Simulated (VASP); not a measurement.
# A VASP study of MnAlGe (PBEsol): structure first, properties next, part 2 of 10

Aim: relax MnAlGe, then compute properties on the relaxed cell. The start is a cell from a database of measured crystal structures.

VASP 6.6.1, plane waves and PAW; the level of theory is named at each step.

Still holding for the runs below: The k-mesh is coarse for a metal.

So far, moment of the cell, from the last line of the log (μB): step 2 (magnetic order: ferromagnetic) 3.45.

## Step 3: Magnetic order: antiferromagnetic within the cell

This step: PBEsol, spin-polarised from an antiferromagnetic start; plane waves and PAW (Mn_pv, Al, Ge_d) (VASP 6.6.1).

Next, a pattern with opposite moments.

INCAR reads:

```
SYSTEM = MnAlGe
PREC = Accurate
ENCUT = 410
EDIFF = 1E-06
NELM = 100
ISMEAR = 1
SIGMA = 0.2
LREAL = .FALSE.
ALGO = Normal
GGA = PS
NBANDS = 40
ISPIN = 2
MAGMOM = 4 -4 0 0 0 0
LASPH = .TRUE.
LMAXMIX = 4
LORBIT = 11
LWAVE = .FALSE.
LCHARG = .FALSE.
KPAR = 8
ISIF = 2
```

POSCAR reads:

```
MnAlGe
1.0
    3.9140000000      0.0000000000      0.0000000000
    0.0000000000      3.9140000000      0.0000000000
    0.0000000000      0.0000000000      5.9330000000
Mn Al Ge
2 2 2
Direct
    0.0000000000      0.0000000000      0.0000000000
    0.5000000000      0.5000000000      0.0000000000
    0.5000000000      0.0000000000      0.7270000000
    0.0000000000      0.5000000000      0.2730000000
    0.5000000000      0.0000000000      0.2800000000
    0.0000000000      0.5000000000      0.7200000000
```

KPOINTS reads:

```
Automatic mesh
0
Gamma
6 6 4
0 0 0
```

The projector-augmented-wave data sets are Mn_pv, Al and Ge_d (PBE family, release 64).

Launch:

```console
> mpirun -np 8 vasp_std
```

Output:

```text
[banner, memory and clock lines left out]
running    8 mpi-ranks, on    1 nodes
 distrk:  each k-point on    1 cores,    8 groups
 distr:  one band on    1 cores,    1 groups

 POSCAR found type information on POSCAR MnAlGe
 POSCAR found :  3 types and       6 ions
 [... a notice as in an earlier step ...]

 [... a notice as in an earlier step ...]

 LDA part: xc-table for (Slater+PW92), standard interpolation
 POSCAR, INCAR and KPOINTS ok, starting setup
 FFT: planning ... GRIDC
 FFT: planning ... GRID_SOFT
 FFT: planning ... GRID
 WAVECAR not read
 entering main loop
       N       E                     dE             d eps       ncg     rms          rms(c)
DAV:   1     0.579406477584E+03    0.57941E+03   -0.26704E+04  6536   0.290E+03
DAV:   2     0.458553975693E+02   -0.53355E+03   -0.50838E+03  4800   0.739E+02
DAV:   3    -0.368853098721E+02   -0.82741E+02   -0.80929E+02  5344   0.191E+02
DAV:   4    -0.407999250014E+02   -0.39146E+01   -0.39027E+01  5712   0.460E+01
DAV:   5    -0.409008334529E+02   -0.10091E+00   -0.10090E+00  5504   0.837E+00    0.234E+01
DAV:   6    -0.454796867289E+02   -0.45789E+01   -0.60350E+01  5456   0.513E+01    0.300E+01
DAV:   7    -0.383876039103E+02    0.70921E+01   -0.53919E+01  5416   0.450E+01    0.647E+00
DAV:   8    -0.383589689693E+02    0.28635E-01   -0.23609E+00  5552   0.844E+00    0.272E+00
DAV:   9    -0.383194184506E+02    0.39551E-01   -0.16395E-01  5456   0.223E+00    0.152E+00
DAV:  10    -0.383195651626E+02   -0.14671E-03   -0.45624E-02  6024   0.129E+00    0.648E-01
DAV:  11    -0.383211242132E+02   -0.15591E-02   -0.11493E-02  5616   0.669E-01    0.334E-01
DAV:  12    -0.383210527656E+02    0.71448E-04   -0.28423E-03  6008   0.339E-01    0.107E-01
DAV:  13    -0.383211539185E+02   -0.10115E-03   -0.43622E-04  5576   0.122E-01    0.389E-02
DAV:  14    -0.383211496419E+02    0.42766E-05   -0.35768E-05  5456   0.516E-02    0.188E-02
DAV:  15    -0.383211510299E+02   -0.13880E-05   -0.61733E-06  4440   0.151E-02    0.792E-03
DAV:  16    -0.383211513365E+02   -0.30670E-06   -0.62150E-07  2872   0.613E-03
   1 F= -.38321151E+02 E0= -.38323803E+02  d E =0.795600E-02  mag=    -0.0000
```

Wall time 21 s (8 MPI ranks of Intel Xeon Platinum 8488C (Sapphire Rapids), shared host); peak memory 2.3 GiB.

OUTCAR, selected parts (step 3):

```text
 Found     30 irreducible k-points:

   k-points           NKPTS =     30   k-points in BZ     NKDIM =     30   number of bands    NBANDS=     40

   NELECT =      60.0000    total number of electrons

 E-fermi :   8.0593

 spin component 1
 k-point     1 :       0.0000    0.0000    0.0000
  band No.  band energies     occupation
    ...
     26       6.2874      1.00000
     27       6.7329      1.00000
     28       7.6048      1.00301
     29       7.7304      1.02102
     30       7.7304      1.02102
     31       8.4260     -0.01318
     32       8.8209     -0.00000
     33       9.2790     -0.00000
     34      11.3631     -0.00000
     35      11.3631     -0.00000
    ...

 k-point     2 :       0.1667    0.0000    0.0000
  band No.  band energies     occupation
    ...
     26       6.3947      1.00000
     27       7.0566      1.00000
     28       7.5711      1.00150
     29       7.5757      1.00166
     30       7.9624      0.86133
     31       8.3379     -0.03203
     32       9.0688     -0.00000
     33       9.2430     -0.00000
     34      10.4687     -0.00000
     35      11.1750     -0.00000
    ...

 k-point     3 :       0.3333    0.0000    0.0000
  band No.  band energies     occupation
    ...
     26       6.4370      1.00000
     27       6.6398      1.00000
     28       7.0792      1.00000
     29       7.1611      1.00000
     30       7.6483      1.00667
     31       8.4832     -0.00533
     32       8.8938     -0.00000
     33       8.9036     -0.00000
     34      10.6334     -0.00000
     35      10.8593     -0.00000
    ...

 k-point     4 :       0.5000    0.0000    0.0000
  band No.  band energies     occupation
    ...
     26       6.4864      1.00000
     27       6.5467      1.00000
     28       6.7845      1.00000
     29       6.8394      1.00000
     30       7.6238      1.00432
     31       8.4359     -0.01145
     32       8.6432     -0.00015
     33       9.1956     -0.00000
     34       9.7108     -0.00000
     35      11.0259     -0.00000
    ...

  Total       -1.4789556     -1.4789556     -3.1452152      0.0000000      0.0000000      0.0000000
  in kB      -26.0705223    -26.0705223    -55.4427742      0.0000000      0.0000000      0.0000000
  external PRESSURE =     -35.8612730 kB  Pullay stress =       0.0000000 kB

 POSITION                                       TOTAL-FORCE (eV/Angst)
 -----------------------------------------------------------------------------------
      0.00000      0.00000      0.00000         0.000000      0.000000     -0.000000
      1.95700      1.95700      0.00000        -0.000000      0.000000     -0.000000
      1.95700      0.00000      4.31329         0.000000      0.000000     -0.890954
      0.00000      1.95700      1.61971         0.000000      0.000000      0.890954
      1.95700      0.00000      1.66124         0.000000      0.000000     -0.046171
      0.00000      1.95700      4.27176         0.000000      0.000000      0.046171
 -----------------------------------------------------------------------------------
    total drift:                                0.000000      0.000000      0.000000

  FREE ENERGIE OF THE ION-ELECTRON SYSTEM (eV)
  ---------------------------------------------------
  free  energy   TOTEN  =       -38.3211513365 eV

  energy  without entropy=      -38.3291073342  energy(sigma->0) =      -38.32380334

 total charge
# of ion       s       p       d       tot
------------------------------------------
    1        0.317   6.319   5.221  11.857
    2        0.317   6.319   5.221  11.857
    3        0.420   0.368   0.000   0.787
    4        0.420   0.368   0.000   0.787
    5        1.118   1.249  10.049  12.416
    6        1.118   1.249  10.049  12.416
--------------------------------------------------
tot          3.709  15.870  30.541  50.121

 magnetization (x)
# of ion       s       p       d       tot
------------------------------------------
    1        0.026   0.036   2.087   2.149
    2       -0.026  -0.036  -2.087  -2.149
    3        0.000   0.000   0.000   0.000
    4        0.000   0.000   0.000   0.000
    5        0.000   0.000   0.000   0.000
    6        0.000   0.000   0.000   0.000
--------------------------------------------------
tot          0.000   0.000  -0.000  -0.000

[... 8 parts as in an earlier step ...]

[... 4 further parts left out ...]
```

At this level the cell is under a tension of 3.6 GPa, so at these settings it is away from equilibrium.

This step gave:

```
SCF cycles              : 16
bands                   : 40
free energy (TOTEN)     : -38.32 eV
energy at zero smearing : -38.32 eV
Fermi energy            : 8.059 eV
pressure                : -3.586 GPa
```

Spin moment in the PAW sphere by atom:

| atom | spin moment in the PAW sphere (μB) |
| --- | --- |
| Mn1 | 2.15 |
| Mn2 | -2.15 |
| Al3 | 0.00 |
| Al4 | 0.00 |
| Ge5 | 0.00 |
| Ge6 | 0.00 |

Force by atom:

| atom | x (eV/Å) | y (eV/Å) | z (eV/Å) | size |
| --- | --- | --- | --- | --- |
| Mn1 | 0.000 | 0.000 | 0.000 | 0.000 |
| Mn2 | 0.000 | 0.000 | 0.000 | 0.000 |
| Al3 | 0.000 | 0.000 | -0.891 | 0.891 |
| Al4 | 0.000 | 0.000 | 0.891 | 0.891 |
| Ge5 | 0.000 | 0.000 | -0.046 | 0.046 |
| Ge6 | 0.000 | 0.000 | 0.046 | 0.046 |

The energy lies +55.0 meV an atom from the first pattern. The run ends antiferromagnetic with a largest moment of 2.15 μB, and the mesh shows no gap.

## Step 4: Magnetic order: antiferromagnetic, q = (0, 0, 1/2)

System of this step: MnAlGe. Symmetry: P4/nmm, No. 129, tetragonal system. Conventional cell: a = 3.914 Å, b = 3.914 Å, c = 5.933 Å, α = 90.00°, β = 90.00°, γ = 90.00°. Nearest to Mn lie 4 Al at 2.54 Å and 4 Ge at 2.57 Å and 4 Mn at 2.77 Å. Nearest to Al lie 4 Mn at 2.54 Å and 5 Ge at 2.65 to 2.77 Å. Nearest to Ge lie 4 Mn at 2.57 Å and 5 Al at 2.65 to 2.77 Å. Farther neighbours are not listed.

Next, a pattern with opposite moments, which needs a doubled cell; q is given in the reciprocal vectors of the primitive cell.

Edit INCAR of step 3 so:

```diff
@@ -10,5 +10,5 @@
 GGA = PS
-NBANDS = 40
+NBANDS = 80
 ISPIN = 2
-MAGMOM = 4 -4 0 0 0 0
+MAGMOM = 4 -4 4 -4 0 0 0 0 0 0 0 0
 LASPH = .TRUE.
```

POSCAR reads:

```
MnAlGe
1.0
    3.9140000000      0.0000000000      0.0000000000
    0.0000000000      3.9140000000      0.0000000000
    0.0000000000      0.0000000000     11.8660000000
Mn Al Ge
4 4 4
Direct
    0.0000000000      0.0000000000      0.0000000000
    0.0000000000      0.0000000000      0.5000000000
    0.5000000000      0.5000000000      0.0000000000
    0.5000000000      0.5000000000      0.5000000000
    0.5000000000      0.0000000000      0.3635000000
    0.5000000000      0.0000000000      0.8635000000
    0.0000000000      0.5000000000      0.1365000000
    0.0000000000      0.5000000000      0.6365000000
    0.5000000000      0.0000000000      0.1400000000
    0.5000000000      0.0000000000      0.6400000000
    0.0000000000      0.5000000000      0.3600000000
    0.0000000000      0.5000000000      0.8600000000
```

KPOINTS reads:

```
Automatic mesh
0
Gamma
6 6 2
0 0 0
```

Launch:

```console
> mpirun -np 8 vasp_std
```

Output:

```text
[banner, memory and clock lines left out]
running    8 mpi-ranks, on    1 nodes
 distrk:  each k-point on    1 cores,    8 groups
 distr:  one band on    1 cores,    1 groups

 POSCAR found type information on POSCAR MnAlGe
 POSCAR found :  3 types and      12 ions
 [... a notice as in an earlier step ...]

 [... a notice as in an earlier step ...]

 LDA part: xc-table for (Slater+PW92), standard interpolation
 POSCAR, INCAR and KPOINTS ok, starting setup
 FFT: planning ... GRIDC
 FFT: planning ... GRID_SOFT
 FFT: planning ... GRID
 WAVECAR not read
 entering main loop
       N       E                     dE             d eps       ncg     rms          rms(c)
DAV:   1     0.143689813980E+04    0.14369E+04   -0.48971E+04  8552   0.293E+03
DAV:   2     0.191158710187E+03   -0.12457E+04   -0.11810E+04  6400   0.914E+02
DAV:   3    -0.609149678726E+02   -0.25207E+03   -0.24069E+03  6560   0.236E+02
DAV:   4    -0.811609702338E+02   -0.20246E+02   -0.19893E+02  7568   0.720E+01
DAV:   5    -0.818140749829E+02   -0.65310E+00   -0.65158E+00  7352   0.148E+01    0.352E+01
DAV:   6    -0.899441596089E+02   -0.81301E+01   -0.96607E+01  7712   0.522E+01    0.440E+01
DAV:   7    -0.768709152525E+02    0.13073E+02   -0.11587E+02  7176   0.510E+01    0.139E+01
DAV:   8    -0.766808652077E+02    0.19005E+00   -0.71475E+00  7088   0.114E+01    0.622E+00
DAV:   9    -0.769780132047E+02   -0.29715E+00   -0.53471E-01  7440   0.282E+00    0.374E+00
DAV:  10    -0.772715695935E+02   -0.29356E+00   -0.72610E-01  7584   0.403E+00    0.178E+00
DAV:  11    -0.772761826982E+02   -0.46131E-02   -0.88286E-02  7248   0.154E+00    0.832E-01
DAV:  12    -0.772754187300E+02    0.76397E-03   -0.12839E-02  7624   0.563E-01    0.402E-01
DAV:  13    -0.772764518474E+02   -0.10331E-02   -0.17972E-03  7752   0.183E-01    0.213E-01
DAV:  14    -0.772764725290E+02   -0.20682E-04   -0.54795E-04  7336   0.134E-01    0.107E-01
DAV:  15    -0.772765110716E+02   -0.38543E-04   -0.10765E-04  7904   0.497E-02    0.385E-02
DAV:  16    -0.772765184022E+02   -0.73306E-05   -0.28535E-05  7328   0.249E-02    0.706E-03
DAV:  17    -0.772765185769E+02   -0.17474E-06   -0.58651E-06  6176   0.121E-02
   1 F= -.77276519E+02 E0= -.77274299E+02  d E =-.666008E-02  mag=    -0.0000
```

Wall time 74 s (8 MPI ranks); peak memory 3.9 GiB.

Parts of OUTCAR (step 4):

```text
  LATTYP: Found a simple tetragonal cell.
 ALAT       =     3.9140000000
 C/A-ratio  =     3.0316811446

 Found     20 irreducible k-points:

   k-points           NKPTS =     20   k-points in BZ     NKDIM =     20   number of bands    NBANDS=     80

   dimension x,y,z NGX =    28 NGY =   28 NGZ =   80
   dimension x,y,z NGXF=    56 NGYF=   56 NGZF=  160

   ENCUT  =  410.0 eV  30.13 Ry    5.49 a.u.   6.46  6.46 19.59*2*pi/ulx,y,z

   NELECT =     120.0000    total number of electrons

 E-fermi :   8.1100

 spin component 1
 k-point     1 :       0.0000    0.0000    0.0000
  band No.  band energies     occupation
    ...
     55       6.7753      1.00000
     56       6.8209      1.00000
     57       6.9548      1.00000
     58       7.2988      1.00000
     59       7.4992      1.00007
     60       8.4652     -0.01537
     61       8.4652     -0.01537
     62       8.5140     -0.00749
     63       8.8040     -0.00001
     64       9.1777     -0.00000
    ...

 k-point     2 :       0.1667    0.0000    0.0000
  band No.  band energies     occupation
    ...
     55       6.9564      1.00000
     56       7.0262      1.00000
     57       7.1384      1.00000
     58       7.3944      1.00000
     59       8.0751      0.64516
     60       8.2343      0.07051
     61       8.3813     -0.03324
     62       8.5166     -0.00718
     63       8.5623     -0.00314
     64       9.1372     -0.00000
    ...

 k-point     3 :       0.3333    0.0000    0.0000
  band No.  band energies     occupation
    ...
     55       6.7246      1.00000
     56       6.8998      1.00000
     57       7.0491      1.00000
     58       7.4505      1.00002
     59       7.6006      1.00094
     60       8.1636      0.28208
     61       8.2926     -0.01356
     62       8.6574     -0.00038
     63       8.6709     -0.00027
     64       8.8356     -0.00000
    ...

 k-point     4 :       0.5000    0.0000    0.0000
  band No.  band energies     occupation
    ...
     56       6.8218      1.00000
     57       6.9050      1.00000
     58       6.9050      1.00000
     59       7.8577      1.03526
     60       7.8577      1.03526
     61       8.1517      0.32800
     62       8.1517      0.32800
     63       9.1078     -0.00000
     64       9.1078     -0.00000
     65       9.3082     -0.00000
    ...

  Total       -6.2243105     -6.2243105     -8.6889877      0.0000000      0.0000000      0.0000000
  in kB      -54.8600055    -54.8600055    -76.5832474      0.0000000      0.0000000      0.0000000
  external PRESSURE =     -62.1010861 kB  Pullay stress =       0.0000000 kB

  energy-cutoff  :      410.00
  volume of cell :      181.78
      direct lattice vectors                 reciprocal lattice vectors
     3.914000000  0.000000000  0.000000000     0.255493102  0.000000000  0.000000000
     0.000000000  3.914000000  0.000000000     0.000000000  0.255493102  0.000000000
     0.000000000  0.000000000 11.866000000     0.000000000  0.000000000  0.084274397

 POSITION                                       TOTAL-FORCE (eV/Angst)
 -----------------------------------------------------------------------------------
      0.00000      0.00000      0.00000         0.000000     -0.000000     -0.000000
      0.00000      0.00000      5.93300         0.000000     -0.000000     -0.000000
      1.95700      1.95700      0.00000        -0.000000      0.000000     -0.000000
      1.95700      1.95700      5.93300        -0.000000      0.000000     -0.000000
      1.95700      0.00000      4.31329        -0.000000      0.000000     -0.753013
      1.95700      0.00000     10.24629         0.000000      0.000000     -0.753013
      0.00000      1.95700      1.61971         0.000000      0.000000      0.753013
      0.00000      1.95700      7.55271         0.000000      0.000000      0.753013
      1.95700      0.00000      1.66124         0.000000      0.000000     -0.039234
      1.95700      0.00000      7.59424         0.000000      0.000000     -0.039234
      0.00000      1.95700      4.27176         0.000000      0.000000      0.039234
      0.00000      1.95700     10.20476        -0.000000      0.000000      0.039234
 -----------------------------------------------------------------------------------
    total drift:                                0.000000      0.000000      0.000000

  FREE ENERGIE OF THE ION-ELECTRON SYSTEM (eV)
  ---------------------------------------------------
  free  energy   TOTEN  =       -77.2765185769 eV

  energy  without entropy=      -77.2698585006  energy(sigma->0) =      -77.27429855

 total charge
# of ion       s       p       d       tot
------------------------------------------
    1        0.316   6.321   5.216  11.853
    2        0.316   6.321   5.216  11.853
    3        0.316   6.321   5.216  11.853
    4        0.316   6.321   5.216  11.853
    5        0.414   0.368   0.000   0.782
    6        0.414   0.368   0.000   0.782
    7        0.414   0.368   0.000   0.782
    8        0.414   0.368   0.000   0.782
    9        1.113   1.245  10.051  12.409
   10        1.113   1.245  10.051  12.409
   11        1.113   1.245  10.051  12.409
   12        1.113   1.245  10.051  12.409
--------------------------------------------------
tot          7.375  31.740  61.065 100.180

 magnetization (x)
# of ion       s       p       d       tot
------------------------------------------
    1        0.010   0.023   1.735   1.768
    2       -0.010  -0.023  -1.735  -1.768
    3        0.010   0.023   1.735   1.768
    4       -0.010  -0.023  -1.735  -1.768
    5        0.010   0.007   0.000   0.017
    6       -0.010  -0.007   0.000  -0.017
    7       -0.010  -0.007   0.000  -0.017
    8        0.010   0.007   0.000   0.017
    9       -0.001  -0.045   0.004  -0.042
   10        0.001   0.045  -0.004   0.042
   11        0.001   0.045  -0.004   0.042
   12       -0.001  -0.045   0.004  -0.042
--------------------------------------------------
tot          0.000   0.000   0.000   0.000

[... 2 parts as in an earlier step ...]

[... 6 further parts left out ...]
```

This step gave:

```
SCF cycles              : 17
electrons               : 120
bands                   : 80
irreducible k-points    : 20
free energy (TOTEN)     : -77.2765 eV
energy at zero smearing : -77.2743 eV
Fermi energy            : 8.11 eV
pressure                : -6.210 GPa
```

Spin moment in the PAW sphere by atom:

| atom | spin moment in the PAW sphere (μB) |
| --- | --- |
| Mn1 | 1.77 |
| Mn2 | -1.77 |
| Mn3 | 1.77 |
| Mn4 | -1.77 |
| Al5 | 0.02 |
| Al6 | -0.02 |
| Al7 | -0.02 |
| Al8 | 0.02 |
| Ge9 | -0.04 |
| Ge10 | 0.04 |
| Ge11 | 0.04 |
| Ge12 | -0.04 |

Force by atom:

| atom | x (eV/Å) | y (eV/Å) | z (eV/Å) | size |
| --- | --- | --- | --- | --- |
| Mn1 | 0.000 | 0.000 | 0.000 | 0.000 |
| Mn2 | 0.000 | 0.000 | 0.000 | 0.000 |
| Mn3 | 0.000 | 0.000 | 0.000 | 0.000 |
| Mn4 | 0.000 | 0.000 | 0.000 | 0.000 |
| Al5 | 0.000 | 0.000 | -0.753 | 0.753 |
| Al6 | 0.000 | 0.000 | -0.753 | 0.753 |
| Al7 | 0.000 | 0.000 | 0.753 | 0.753 |
| Al8 | 0.000 | 0.000 | 0.753 | 0.753 |
| Ge9 | 0.000 | 0.000 | -0.039 | 0.039 |
| Ge10 | 0.000 | 0.000 | -0.039 | 0.039 |
| Ge11 | 0.000 | 0.000 | 0.039 | 0.039 |
| Ge12 | 0.000 | 0.000 | 0.039 | 0.039 |

The energy lies +2.8 meV an atom from the first pattern. The run ends antiferromagnetic with a largest moment of 1.77 μB, and the mesh shows no gap.

[end of part 2 of 10]

[Lines on the potential files, build, host, timing and source positions are cut from VASP's logs without a mark.]

[Logs are printed without paths, hosts, clocks, repeated set-up lines and the standing remarks that a program may print on its own settings, such as how far it seeks lower states.]

[Hosts, paths, dates, database ids (printed as entryN), source tags and the programs' standing remarks are cut or masked in the printed files.]

[A measured line is paired with the nearest computed mode of its activity, which favours agreement.]

[In band tables of VASP the shares of atoms and orbitals are scaled to a sum of 1 inside the atoms' spheres.]
